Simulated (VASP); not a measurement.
# A VASP study of Bi2TeSO (BLYP): structure first, properties next

Wanted: the relaxed cell of Bi2TeSO and its properties. The steps: rough relaxation of the start cell, full relaxation (BLYP), second relaxation, density, ELF and potential (BLYP) and band structure (BLYP). The cell is invented: it takes the structure of a Materials Project entry for Bi2TeO2 (space group 5 there), with some of its atoms replaced by other elements, volume scaled by an estimate. It may not be a known or stable phase. The atoms of the start are displaced at random from the sites of a I-4m2 cell.

Calculated with VASP 6.6.1; BLYP; plane waves and PAW (Bi_d, Te, S, O); invented cell.

**1. The structure**

Before any relaxation, the start is as follows. The structure is triclinic, space group P1 (No. 1). Conventional cell: a = 4.205 Å, b = 4.205 Å, c = 7.342 Å, α = 73.42°, β = 73.42°, γ = 90.00°. Nearest to Bi lie 2 S at 2.45 to 2.47 Å and 2 O at 2.47 to 2.49 Å and 4 Te at 3.59 to 3.65 Å. Bi has 2 O at 2.46 to 2.47 Å and 2 S at 2.47 to 2.49 Å and 4 Te at 3.60 to 3.63 Å nearest. Te has 8 Bi at 3.59 to 3.65 Å nearest. Nearest to S lie 4 Bi at 2.45 to 2.49 Å. O has 4 Bi at 2.46 to 2.49 Å nearest. It derives from Bi2TeO2. it takes the structure of a Materials Project entry for Bi2TeO2 (space group 5 there), with some of its atoms replaced by other elements, volume scaled by an estimate. Farther neighbours and most contacts between anions are not listed.

As a file:

```cif
data_structure
_symmetry_space_group_name_H-M 'P 1'
_symmetry_Int_Tables_number 1
_cell_length_a 4.2047
_cell_length_b 4.2047
_cell_length_c 7.3423
_cell_angle_alpha 106.584
_cell_angle_beta 106.584
_cell_angle_gamma 89.998
_cell_volume 118.76
loop_
_atom_site_label
_atom_site_type_symbol
_atom_site_fract_x
_atom_site_fract_y
_atom_site_fract_z
_atom_site_occupancy
Bi1 Bi 0.65456 0.65297 0.30734 1
Bi2 Bi 0.34275 0.34862 0.69414 1
Te3 Te 0.99001 0.00179 0.00002 1
S4 S 0.24738 0.74832 0.49809 1
O5 O 0.74775 0.25277 0.50242 1
```

**2. Rough relaxation of the start cell**

The start is only an estimate, so a cheap relaxation brings it near a minimum before any careful run. BLYP comes from molecular chemistry and underbinds dense solids.

INCAR reads:

```
SYSTEM = Bi2TeSO
PREC = Normal
ENCUT = 520
EDIFF = 1E-05
NELM = 60
ISMEAR = 0
SIGMA = 0.05
LREAL = .FALSE.
ALGO = Fast
GGA = B5
ALDAX = 1
AGGAX = 1
AGGAC = 1
ALDAC = 0
NBANDS = 30
LORBIT = 11
LWAVE = .FALSE.
LCHARG = .FALSE.
KPAR = 2
IBRION = 2
NSW = 40
ISIF = 3
EDIFFG = -0.04
```

POSCAR reads:

```
Bi2TeSO
1.0
    2.9732000000     -2.9731180000      0.0000000000
    2.9732000000      2.9731180000      0.0000000000
   -2.9636400000      0.0000000000      6.7176570000
Bi Te S O
2 1 1 1
Direct
    0.6545560000      0.6529690000      0.3073450000
    0.3427450000      0.3486160000      0.6941390000
    0.9900140000      0.0017870000      0.0000210000
    0.2473850000      0.7483240000      0.4980890000
    0.7477530000      0.2527650000      0.5024160000
```

KPOINTS reads:

```
Automatic mesh
0
Gamma
4 4 3
0 0 0
```

PAW data sets: Bi_d, Te, S and O (PBE family, release 64).

Run with:

```
$ mpirun -np 2 vasp_std
```

What it wrote:

```text
[banner, memory and clock lines left out]
running    2 mpi-ranks, on    1 nodes
[...]
|                                                                             |
|               ----> ADVICE to this user running VASP <----                  |
|                                                                             |
|     You enforced a specific xc type in the INCAR file but a different       |
|     [... a line on the potential file left out ...]
|     I HOPE YOU KNOW WHAT YOU ARE DOING!                                     |
|                                                                             |

 LDA part: xc-table for (Slater(with rela. corr.)+VWN5), standard interpolation
 POSCAR, INCAR and KPOINTS ok, starting setup
[...]
entering main loop
       N       E                     dE             d eps       ncg     rms          rms(c)
DAV:   1     0.526854848119E+03    0.52685E+03   -0.23286E+04  1560   0.174E+03
DAV:   2     0.480097183520E+02   -0.47885E+03   -0.45946E+03  1656   0.468E+02
DAV:   3    -0.179463893569E+02   -0.65956E+02   -0.62418E+02  1968   0.178E+02
DAV:   4    -0.214027431899E+02   -0.34564E+01   -0.34274E+01  1820   0.422E+01
[...]
RMM:  12    -0.180451622067E+02   -0.14719E-04   -0.78576E-04  1974   0.203E-01    0.519E-02
RMM:  13    -0.180451684061E+02   -0.61994E-05   -0.16520E-04  1874   0.920E-02    0.464E-02
RMM:  14    -0.180451699010E+02   -0.14950E-05   -0.26777E-05  1086   0.414E-02
   1 F= -.18045170E+02 E0= -.18043563E+02  d E =-.180452E+02
[... from here on, the cycles between the ionic steps are left out ...]
   2 F= -.18377226E+02 E0= -.18375172E+02  d E =-.332056E+00
   4 F= -.18862935E+02 E0= -.18860940E+02  d E =-.817765E+00
   7 F= -.18876249E+02 E0= -.18873989E+02  d E =-.135337E-01
  10 F= -.18878208E+02 E0= -.18876402E+02  d E =-.112409E-02
  13 F= -.18887420E+02 E0= -.18885871E+02  d E =-.854050E-02
  16 F= -.18795353E+02 E0= -.18795353E+02  d E =0.835271E-01
  19 F= -.18977694E+02 E0= -.18977694E+02  d E =-.988141E-01
  22 F= -.18977791E+02 E0= -.18977791E+02  d E =-.141180E-03
  25 F= -.18978895E+02 E0= -.18978895E+02  d E =-.124477E-02
  28 F= -.18982828E+02 E0= -.18982828E+02  d E =-.359178E-02
  31 F= -.19018918E+02 E0= -.19018918E+02  d E =-.396819E-01
  34 F= -.19174137E+02 E0= -.19174137E+02  d E =-.194900E+00
  37 F= -.19374033E+02 E0= -.19374033E+02  d E =-.199896E+00
  39 F= -.19456088E+02 E0= -.19456088E+02  d E =-.650621E-01
  40 F= -.19587265E+02 E0= -.19587265E+02  d E =-.196238E+00
[...]
opt :   0.9711  next Energy=   -19.601247 (dE=-0.210E+00)
```

Run time: 4.9 min. Hardware: 2 MPI ranks of Intel Xeon 6975P-C (Granite Rapids), shared host; peak memory 0.44 GiB.

The logs omit lines about the potential files and the build; timing stands in the text.

Parts of OUTCAR (step 2):

```text
 k-point     1 :       0.0000    0.0000    0.0000
  band No.  band energies     occupation
    ...
     20       2.8938      2.00000
     21       3.3195      2.00000
     22       3.4778      2.00000
     23       3.6553      2.00000
     24       4.1084      2.00000
     25       5.2796      0.00000
     26       6.7673      0.00000
     27       7.2027      0.00000
     28       7.5096      0.00000
     29       7.8590      0.00000
    ...

  Total       -0.7098564     -0.9225910     -0.9937332      0.1191803      0.5734839      0.4154985
  in kB       -7.7554418    -10.0796453    -10.8569009      1.3020890      6.2655228      4.5394738
  external PRESSURE =      -9.5639960 kB  Pullay stress =       0.0000000 kB

 POSITION                                       TOTAL-FORCE (eV/Angst)
 -----------------------------------------------------------------------------------
      3.29614     -0.60400      2.29064        -0.184680     -0.371341      0.627038
      0.54677     -0.52677      5.02460         0.610868     -0.201754     -0.141325
      0.52216     -3.24625      6.82507        -0.192621      0.668915      0.106013
      1.89750      1.69997      3.47040        -0.590835     -0.370303     -0.365776
      1.82394     -1.60657      3.60575         0.357268      0.274484     -0.225951
 -----------------------------------------------------------------------------------
    total drift:                               -0.003676      0.010764     -0.002976

  FREE ENERGIE OF THE ION-ELECTRON SYSTEM (eV)
  ---------------------------------------------------
  free  energy   TOTEN  =       -19.5872646752 eV

  energy  without entropy=      -19.5872646752  energy(sigma->0) =      -19.58726468

[... 19 further parts left out ...]
[key lines of the parts left out:]
E-fermi :   4.8308
```

CONTCAR:

```
Bi2TeSO
   1.00000000000000
     3.3473317931246616   -3.4185592560539746    0.3388949688107157
     3.1392800913920977    3.1994307515192220    0.1012777835100418
    -2.7279450659100433   -0.1669073323464825    6.6631059354731610
  Bi              Te              S               O
     2     1     1     1
Direct
     0.6949752303840058    0.5694286500994453    0.2997763343741424
     0.4367680010293382    0.3399475997761976    0.7267107354349077
     0.9269334037921618    0.0267401975591450    0.9767555865563730
     0.2245207512014201    0.7971779471947259    0.4973018654039356
     0.6992556135930806    0.2711666053704783    0.5014654782306328
```

The relaxation used up its NSW steps before forces and stress met EDIFFG.

The next step goes on from the cell that it reached.

**3. Full relaxation (BLYP)**

Properties are meant for the cell that this level of theory prefers, so cell and atoms are relaxed first (ISIF = 3) until forces and stress are small; EDIFFG sets the threshold.

INCAR reads:

```
SYSTEM = Bi2TeSO
PREC = Accurate
ENCUT = 520
EDIFF = 1E-06
NELM = 100
ISMEAR = 0
SIGMA = 0.05
LREAL = .FALSE.
ALGO = Normal
GGA = B5
ALDAX = 1
AGGAX = 1
AGGAC = 1
ALDAC = 0
NBANDS = 30
LORBIT = 11
LWAVE = .FALSE.
LCHARG = .FALSE.
KPAR = 2
IBRION = 2
NSW = 60
ISIF = 3
EDIFFG = -0.01
```

POSCAR reads:

```
Bi2TeSO
1.0
    3.3473317931     -3.4185592561      0.3388949688
    3.1392800914      3.1994307515      0.1012777835
   -2.7279450659     -0.1669073323      6.6631059355
Bi Te S O
2 1 1 1
Direct
    0.6949752304      0.5694286501      0.2997763344
    0.4367680010      0.3399475998      0.7267107354
    0.9269334038      0.0267401976      0.9767555866
    0.2245207512      0.7971779472      0.4973018654
    0.6992556136      0.2711666054      0.5014654782
```

KPOINTS reads:

```
Automatic mesh
0
Gamma
6 6 4
0 0 0
```

Run with:

```
$ mpirun -np 2 vasp_std
```

What it wrote:

```text
[banner, memory and clock lines left out]
running    2 mpi-ranks, on    1 nodes
[...]
[... a notice as in an earlier step ...]

 LDA part: xc-table for (Slater(with rela. corr.)+VWN5), standard interpolation
 POSCAR, INCAR and KPOINTS ok, starting setup
[...]
entering main loop
       N       E                     dE             d eps       ncg     rms          rms(c)
DAV:   1     0.495447838007E+03    0.49545E+03   -0.22990E+04  4560   0.163E+03
DAV:   2     0.421839302461E+02   -0.45326E+03   -0.43796E+03  4792   0.432E+02
DAV:   3    -0.204041394693E+02   -0.62588E+02   -0.59719E+02  5824   0.170E+02
DAV:   4    -0.235676832758E+02   -0.31635E+01   -0.31375E+01  5238   0.405E+01
[...]
DAV:  13    -0.196468493036E+02   -0.25145E-04   -0.56942E-05  4802   0.694E-02    0.152E-02
DAV:  14    -0.196468517129E+02   -0.24093E-05   -0.34478E-05  4660   0.329E-02    0.885E-03
DAV:  15    -0.196468515077E+02    0.20514E-06   -0.12314E-06  2878   0.106E-02
   1 F= -.19646852E+02 E0= -.19646852E+02  d E =-.196469E+02
[... from here on, the cycles between the ionic steps are left out ...]
   2 F= -.19719663E+02 E0= -.19719663E+02  d E =-.728118E-01
   6 F= -.19856753E+02 E0= -.19856753E+02  d E =-.498992E-01
  11 F= -.19981113E+02 E0= -.19981113E+02  d E =-.132437E-01
  16 F= -.20008640E+02 E0= -.20008640E+02  d E =-.230485E-01
  21 F= -.20032849E+02 E0= -.20032849E+02  d E =-.654446E-02
  26 F= -.20063641E+02 E0= -.20063641E+02  d E =-.169473E-01
  31 F= -.20085744E+02 E0= -.20085744E+02  d E =-.729634E-02
  36 F= -.20100003E+02 E0= -.20100003E+02  d E =-.259020E-02
  41 F= -.20105686E+02 E0= -.20105686E+02  d E =-.191593E-02
  46 F= -.20108686E+02 E0= -.20108686E+02  d E =-.581836E-03
  51 F= -.20109195E+02 E0= -.20109195E+02  d E =-.279702E-03
  56 F= -.20109482E+02 E0= -.20109482E+02  d E =-.139854E-03
  59 F= -.20109676E+02 E0= -.20109676E+02  d E =-.568200E-04
  60 F= -.20109671E+02 E0= -.20109671E+02  d E =-.514815E-04
[...]
```

The job ended after 38 min (2 MPI ranks; peak memory 1 GiB).

OUTCAR, selected parts (step 3):

```text
 k-point     1 :       0.0000    0.0000    0.0000
  band No.  band energies     occupation
    ...
     20       1.5751      2.00000
     21       2.0303      2.00000
     22       2.3728      2.00000
     23       2.7097      2.00000
     24       3.0681      2.00000
     25       5.3726      0.00000
     26       5.8467      0.00000
     27       6.2605      0.00000
     28       6.6605      0.00000
     29       7.3762      0.00000
    ...

  Total        0.0462550      0.0381879      0.0223682     -0.0134667      0.0092043      0.0030184
  in kB        0.4524376      0.3735299      0.2187921     -0.1317227      0.0900308      0.0295240
  external PRESSURE =       0.3482532 kB  Pullay stress =       0.0000000 kB

 POSITION                                       TOTAL-FORCE (eV/Angst)
 -----------------------------------------------------------------------------------
      3.73121     -1.19951      2.70386        -0.002009      0.002556     -0.005467
      0.68716     -0.97796      4.93087        -0.008178      0.014691      0.013435
      0.41464     -3.34108      6.93788        -0.003765     -0.004434      0.003756
      1.88120      1.12760      3.11480        -0.002462     -0.002052     -0.009401
      2.18522     -2.14906      3.93635         0.016414     -0.010762     -0.002324
 -----------------------------------------------------------------------------------
    total drift:                                0.001173     -0.000806      0.000218

  FREE ENERGIE OF THE ION-ELECTRON SYSTEM (eV)
  ---------------------------------------------------
  free  energy   TOTEN  =       -20.1096709394 eV

  energy  without entropy=      -20.1096709394  energy(sigma->0) =      -20.10967094

[... 1 part as in an earlier step ...]

[... 18 further parts left out ...]
[key lines of the parts left out:]
E-fermi :   3.6183
```

CONTCAR:

```
Bi2TeSO
   1.00000000000000
     3.7195244427421921   -4.0239535113858276    0.6092789394275870
     2.9718826662083693    3.2569026724007006   -0.0593531480435938
    -2.7151464214506809   -0.3554570692366145    6.6374162247157438
  Bi              Te              S               O
     2     1     1     1
Direct
     0.7637539047365088    0.6127390412870528    0.3427372971975062
     0.4418107744176978    0.3225596125641492    0.7052182234926457
     0.7835444916218381    0.0485142154490312    0.9737775742246509
     0.2614168284776360    0.7185019043693499    0.4517080608499570
     0.7319270007463118    0.3021462264304105    0.5285688442352315
```

The relaxation used up its NSW steps before forces and stress met EDIFFG.

[end of part 1 of 3]

[Lines on the potential files, build, host, timing and source positions are cut from VASP's logs without a mark.]

[Logs are printed without paths, hosts, clocks, repeated set-up lines and the standing remarks that a program may print on its own settings, such as how far it seeks lower states.]

[Hosts, paths, dates, database ids (printed as entryN), source tags and the programs' standing remarks are cut or masked in the printed files.]

[A measured line is paired with the nearest computed mode of its activity, which favours agreement.]

[In band tables of VASP the shares of atoms and orbitals are scaled to a sum of 1 inside the atoms' spheres.]
